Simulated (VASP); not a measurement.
Output of a VASP run:

### OUTCAR
```
 ion  position               nearest neighbor table
   1  0.000  0.000  0.000-
  LATTYP: Found a body centered tetragonal cell.
 ALAT       =     5.2800000000
 C/A-ratio  =     1.0050000000
 Subroutine PRICEL returns:
 Original cell was already a primitive cell.
 Subroutine GETGRP returns: Found 16 space group operations
The static configuration has the point symmetry D_4h.
The dynamic configuration has the point symmetry D_4h.
 Subroutine INISYM returns: Found 16 space group operations
 Subroutine IBZKPT returns following result:
 Found    102 irreducible k-points:

 Following reciprocal coordinates:
            Coordinates               Weight
  0.000000  0.000000  0.000000      1.000000
  0.100000 -0.000000  0.000000      8.000000
  0.200000 -0.000000  0.000000      8.000000
  0.300000  0.000000  0.000000      8.000000
  0.400000 -0.000000  0.000000      8.000000
  0.500000  0.000000  0.000000      4.000000
  0.000000  0.100000  0.000000      4.000000
  0.100000  0.100000  0.000000     16.000000
  0.200000  0.100000  0.000000     16.000000
  0.300000  0.100000 -0.000000     16.000000
  0.400000  0.100000  0.000000     16.000000
  0.500000  0.100000  0.000000     16.000000
 -0.400000  0.100000 -0.000000     16.000000
 -0.300000  0.100000  0.000000     16.000000
 -0.200000  0.100000 -0.000000      8.000000
  0.000000  0.200000  0.000000      4.000000
  0.100000  0.200000  0.000000     16.000000
  0.200000  0.200000  0.000000     16.000000
  0.300000  0.200000  0.000000     16.000000
  0.400000  0.200000  0.000000     16.000000
  0.500000  0.200000 -0.000000     16.000000
 -0.400000  0.200000 -0.000000      8.000000
  0.000000  0.300000  0.000000      4.000000
  0.100000  0.300000 -0.000000     16.000000
  0.200000  0.300000  0.000000     16.000000
  0.300000  0.300000  0.000000     16.000000
  0.400000  0.300000  0.000000      8.000000
  0.000000  0.400000  0.000000      4.000000
  0.100000  0.400000  0.000000     16.000000
  0.200000  0.400000  0.000000      8.000000
  0.000000  0.500000  0.000000      2.000000
  0.100000  0.100000  0.100000      8.000000
  0.200000  0.100000  0.100000     16.000000
  0.300000  0.100000  0.100000     16.000000
  0.400000  0.100000  0.100000      8.000000
 -0.100000  0.100000  0.100000      4.000000
  0.100000  0.200000  0.100000      8.000000
  0.200000  0.200000  0.100000     16.000000
  0.300000  0.200000  0.100000     16.000000
  0.400000  0.200000  0.100000     16.000000
   k-points           NKPTS =    102   k-points in BZ     NKDIM =    102   number of bands    NBANDS=      8
   number of dos      NEDOS =    301   number of ions     NIONS =      1
   total plane-waves  NPLWV =  46656
   dimension x,y,z NGX =    36 NGY =   36 NGZ =   36
   dimension x,y,z NGXF=    72 NGYF=   72 NGZF=   72
   ions per type =               1
   PREC   = accura    normal or accurate (medium, high low for compatibility)
   ISTART =      0    job   : 0-new  1-cont  2-samecut
   ICHARG =      2    charge: 1-file 2-atom 10-const
   ISPIN  =      1    spin polarized calculation?
   LNONCOLLINEAR =      F non collinear calculations
   LSORBIT =      F    spin-orbit coupling
   INIWAV =      1    electr: 0-lowe 1-rand  2-diag
   ENCUT  =  480.0 eV  35.28 Ry    5.94 a.u.   8.18  8.18  8.18*2*pi/ulx,y,z
   NELM   =    100;   NELMIN=  2; NELMDL= -5     # of ELM steps
   EDIFF  = 0.1E-06   stopping-criterion for ELM
   LREAL  =      F    real-space projection
   NLSPLINE    = F    spline interpolate recip. space projectors
   LMAXMIX     =    2 max onsite mixed and CHGCAR
   VOSKOWN=      0    Vosko Wilk Nusair interpolation
   EDIFFG = 0.1E-05   stopping-criterion for IOM
   NSW    =      0    number of steps for IOM
   NBLOCK =      1;   KBLOCK =      1    inner block; outer block
   IBRION =     -1    ionic relax: 0-MD 1-quasi-New 2-CG
...
```

OSZICAR:
```
       N       E                     dE             d eps       ncg     rms          rms(c)
DAV:   1     0.425759728690E+02    0.42576E+02   -0.35078E+03  1632   0.803E+02
DAV:   2     0.344016021554E+00   -0.42232E+02   -0.42055E+02  1632   0.205E+02
DAV:   3    -0.101401066749E+01   -0.13580E+01   -0.13554E+01  2672   0.332E+01
DAV:   4    -0.104315677771E+01   -0.29146E-01   -0.28714E-01  2448   0.372E+00
DAV:   5    -0.104344013800E+01   -0.28336E-03   -0.28335E-03  2872   0.264E-01    0.199E+00
DAV:   6    -0.104358116731E+01   -0.14103E-03   -0.13728E-03  2624   0.278E-01    0.123E+00
DAV:   7    -0.104397601806E+01   -0.39485E-03   -0.28882E-03  2552   0.402E-01    0.531E-02
DAV:   8    -0.104403641838E+01   -0.60400E-04   -0.12922E-04  2488   0.154E-01    0.184E-02
DAV:   9    -0.104405001577E+01   -0.13597E-04   -0.12986E-05  2464   0.313E-02    0.702E-03
DAV:  10    -0.104404908621E+01    0.92956E-06   -0.25125E-06  2696   0.148E-02    0.127E-03
DAV:  11    -0.104404907526E+01    0.10952E-07   -0.43902E-08  2240   0.245E-03
   1 F= -.10440491E+01 E0= -.10437057E+01  d E =-.103016E-02
```

**OUTCAR**
```
------------------------ aborting loop because EDIFF is reached ----------------------------------------
  FORCE on cell =-STRESS in cart. coord.  units (eV):
  Direction    XX          YY          ZZ          XY          YZ          ZX
  --------------------------------------------------------------------------------------
  Total       -0.0100817     -0.0046636     -0.0100817     -0.0000000     -0.0000000      0.0000000
  in kB       -0.2183765     -0.1010173     -0.2183765     -0.0000000     -0.0000000      0.0000000
  external PRESSURE =      -0.1792568 kB  Pullay stress =       0.0000000 kB
  volume of cell :       73.97
      direct lattice vectors                 reciprocal lattice vectors
    -2.640000000  2.653200000  2.640000000     0.000000000  0.188451681  0.189393939
     2.640000000 -2.653200000  2.640000000     0.189393939  0.000000000  0.189393939
     2.640000000  2.653200000 -2.640000000     0.189393939  0.188451681  0.000000000
 POSITION                                       TOTAL-FORCE (eV/Angst)
 -----------------------------------------------------------------------------------
      0.00000      0.00000      0.00000         0.000000      0.000000     -0.000000
 -----------------------------------------------------------------------------------
    total drift:                               -0.000000      0.000000      0.000000
  FREE ENERGIE OF THE ION-ELECTRON SYSTEM (eV)
  ---------------------------------------------------
  free  energy   TOTEN  =        -1.0440490753 eV

  energy  without entropy=       -1.0430189196  energy(sigma->0) =       -1.04370569
```
(Selected blocks of OUTCAR.)

### POSCAR
```
K
1
   -2.6400000000     2.6532000000     2.6400000000
    2.6400000000    -2.6532000000     2.6400000000
    2.6400000000     2.6532000000    -2.6400000000
K
1
Direct
  0.0000000000   0.0000000000   0.0000000000
```

**Question.** Write an INCAR and KPOINTS that could have produced this output.

**Answer.** One answer among several that fit: the input of the run itself, PBE GGA, plane waves, VASP's PBE PAW potentials (set 64).

### INCAR
```
SYSTEM = K
PREC = Accurate
ENCUT = 480
EDIFF = 1E-7
NELM = 100
ALGO = Normal
LREAL = .FALSE.
LASPH = .TRUE.
ISMEAR = 1
SIGMA = 0.1
GGA = PE
LWAVE = .FALSE.
LCHARG = .FALSE.
ISIF = 2
```

**KPOINTS**
```
Automatic
0
Gamma
10 10 10
```

POTCAR, in this order: K_sv (PBE.64 set). Program: vasp_std.

The compound is K in the bcc structure. This cell was strained or had an atom moved on purpose.
